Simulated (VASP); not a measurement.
SrTe (rock salt) is relaxed at rising pressure, each step from the one before. Symmetry mostly holds the structure type, and other phases were not tried. The mesh follows the cell, and a change of mesh leaves a small step in the series.

```
SrTe
1.0
    0.00000     3.36179     3.36179
    3.36179     0.00000     3.36179
    3.36179     3.36179     0.00000
Sr Te
1 1
Direct
  0.00000   0.00000   0.00000
  0.50000   0.50000   0.50000
```

All values below come from PBE GGA, VASP's PBE PAW potentials (set 64) (plane waves; VASP 6.6.1). Settings: 500 eV cut-off, 7×7×7 Γ-centred mesh, Gaussian smearing of 0.050 eV (at 45 GPa first-order Methfessel–Paxton smearing of 0.1 eV), potentials Sr_sv Te.

```
P (GPa)  V (Å³/atom)  H − H(0) (eV/atom)  space group    k-mesh
-------  -----------  ------------------  -----------  --------
0              37.99               0.000        Fm-3m     7×7×7
5                  …                   …        Fm-3m     7×7×7
10                 …                   …        Fm-3m     7×7×7
20             27.68               3.944        Fm-3m     8×8×8
30             25.44               5.596        Fm-3m     8×8×8
45             23.06               7.859        Fm-3m  11×11×11
```

Problem. Some entries are withheld; supply them.

Solution. 
- 5, V (Å³/atom): 33.72
- 5, H − H(0) (eV/atom): 1.113
- 10, V (Å³/atom): 31.08
- 10, H − H(0) (eV/atom): 2.121

Pressures at which the relaxation failed are left out.

The compound is SrTe in the rock salt structure.
